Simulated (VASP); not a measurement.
The input files of a VASP run:

File KPOINTS:
```
Automatic mesh
0
Gamma
5 5 3
0 0 0
```

POSCAR:
```
ZrSe2
1
    1.9227000000    -3.3302140000     0.0000000000
    1.9227000000     3.3302140000     0.0000000000
    0.0000000000     0.0000000000     6.2628000000
Zr Se
1 2
Cartesian
  0.0000000000   0.0000000000   0.0000000000
  0.3333330000   0.6666670000   0.2550000000
  0.6666670000   0.3333330000   0.7450000000
```

### INCAR
```
SYSTEM = ZrSe2
PREC = Accurate
ENCUT = 400
EDIFF = 1E-6
NELM = 100
ALGO = Normal
LREAL = .FALSE.
LASPH = .TRUE.
ISMEAR = 0
SIGMA = 0.05
GGA = PE
LMAXMIX = 4
LWAVE = .FALSE.
LCHARG = .FALSE.
ISIF = 2
```

POTCAR, in this order: Zr_sv Se (PBE.64 set). Program: vasp_std.

Output

File standard output:
```
 POSCAR found type information on POSCAR ZrSe
 POSCAR found :  2 types and       3 ions
 Reading from existing POTCAR
 Reading from existing POTCAR
 LDA part: xc-table for (Slater+PW92), standard interpolation

 -----------------------------------------------------------------------------
|                                                                             |
|           W    W    AA    RRRRR   N    N  II  N    N   GGGG   !!!           |
|           W    W   A  A   R    R  NN   N  II  NN   N  G    G  !!!           |
|           W    W  A    A  R    R  N N  N  II  N N  N  G       !!!           |
|           W WW W  AAAAAA  RRRRR   N  N N  II  N  N N  G  GGG   !            |
|           WW  WW  A    A  R   R   N   NN  II  N   NN  G    G                |
|           W    W  A    A  R    R  N    N  II  N    N   GGGG   !!!           |
|                                                                             |
|     The distance between some ions is very small. Please check the          |
|     nearest-neighbor list in the OUTCAR file.                               |
|     I HOPE YOU KNOW WHAT YOU ARE DOING!                                     |
|                                                                             |
 -----------------------------------------------------------------------------

 POSCAR, INCAR and KPOINTS ok, starting setup
 WAVECAR not read
 entering main loop
       N       E                     dE             d eps       ncg     rms          rms(c)
DAV:   1     0.891539625417E+03    0.89154E+03   -0.15141E+04  1520   0.119E+03
DAV:   2     0.696374915482E+03   -0.19516E+03   -0.19362E+03  1544   0.345E+02
DAV:   3     0.685146130191E+03   -0.11229E+02   -0.11197E+02  1672   0.821E+01
DAV:   4     0.684853288867E+03   -0.29284E+00   -0.29270E+00  1736   0.150E+01
DAV:   5     0.684841391732E+03   -0.11897E-01   -0.11897E-01  1752   0.266E+00    0.173E+03
DAV:   6     0.723992732192E+03    0.39151E+02   -0.93129E+01  1488   0.104E+02    0.867E+02
DAV:   7     0.727808021166E+03    0.38153E+01   -0.39999E+01  1792   0.596E+01    0.897E+01
DAV:   8     0.728153682530E+03    0.34566E+00   -0.91989E+00  1504   0.251E+01    0.954E+01
DAV:   9     0.728215080755E+03    0.61398E-01   -0.28524E-01  1752   0.423E+00    0.847E+01
DAV:  10     0.728279077829E+03    0.63997E-01   -0.14322E-01  1920   0.317E+00    0.216E+01
DAV:  11     0.728301973748E+03    0.22896E-01   -0.16657E-01  1672   0.302E+00    0.139E+01
DAV:  12     0.728300893625E+03   -0.10801E-02   -0.10453E-02  1832   0.868E-01    0.691E+00
DAV:  13     0.728300383055E+03   -0.51057E-03   -0.38124E-03  1448   0.583E-01    0.421E+00
DAV:  14     0.728299791448E+03   -0.59161E-03   -0.20959E-03  1472   0.377E-01    0.232E+00
DAV:  15     0.728299622244E+03   -0.16920E-03   -0.33459E-04  1808   0.134E-01    0.410E-01
DAV:  16     0.728299554776E+03   -0.67468E-04   -0.76295E-05  1408   0.762E-02    0.541E-01
DAV:  17     0.728299545522E+03   -0.92539E-05   -0.15959E-05  1616   0.325E-02    0.347E-01
DAV:  18     0.728299543133E+03   -0.23890E-05   -0.62392E-06  1424   0.224E-02    0.114E-01
DAV:  19     0.728299542478E+03   -0.65449E-06   -0.10798E-06  1304   0.831E-03
   1 F= 0.72829954E+03 E0= 0.72829954E+03  d E =-.671588E-32
```

File OUTCAR:
```
------------------------ aborting loop because EDIFF is reached ----------------------------------------
  FORCE on cell =-STRESS in cart. coord.  units (eV):
  Direction    XX          YY          ZZ          XY          YZ          ZX
  --------------------------------------------------------------------------------------
  Total      448.1647541    817.1695518    611.6266356    193.0346757     46.5228400    506.0922309
  in kB     8952.9482420  16324.5249312  12218.4120054   3856.2368956    929.3827204  10110.1603981
  external PRESSURE =   12498.6283929 kB  Pullay stress =       0.0000000 kB
  volume of cell :       80.20
      direct lattice vectors                 reciprocal lattice vectors
     1.922700000 -3.330214000  0.000000000     0.260050970 -0.150140501  0.000000000
     1.922700000  3.330214000  0.000000000     0.260050970  0.150140501  0.000000000
     0.000000000  0.000000000  6.262800000     0.000000000  0.000000000  0.159672990
  FREE ENERGIE OF THE ION-ELECTRON SYSTEM (eV)
  ---------------------------------------------------
  free  energy   TOTEN  =       728.2995424785 eV

  energy  without entropy=      728.2995424785  energy(sigma->0) =      728.29954248
```
(Selected blocks of OUTCAR.)

**Question.** From input and log, find the fault in this run and mend it.

**Answer.** The cause: fractional coordinates stand under the word Cartesian. The run ends without an error. Against the sound run, the energy per atom (σ→0) increases by 249.274 eV/atom; the pressure rises by 1251.74 GPa. To mend it, correct POSCAR.
### POSCAR
```
ZrSe2
1
    1.9227000000    -3.3302140000     0.0000000000
    1.9227000000     3.3302140000     0.0000000000
    0.0000000000     0.0000000000     6.2628000000
Zr Se
1 2
Direct
  0.0000000000   0.0000000000   0.0000000000
  0.3333330000   0.6666670000   0.2550000000
  0.6666670000   0.3333330000   0.7450000000
```
The mended run (PBE GGA, plane waves, VASP's PBE PAW potentials (set 64)) converges, and its OSZICAR ends with
```
   1 F= -.19523275E+02 E0= -.19523275E+02  d E =-.147241E-09
```

The compound is ZrSe2 in the 1T layered structure. The cell was not relaxed at this level.
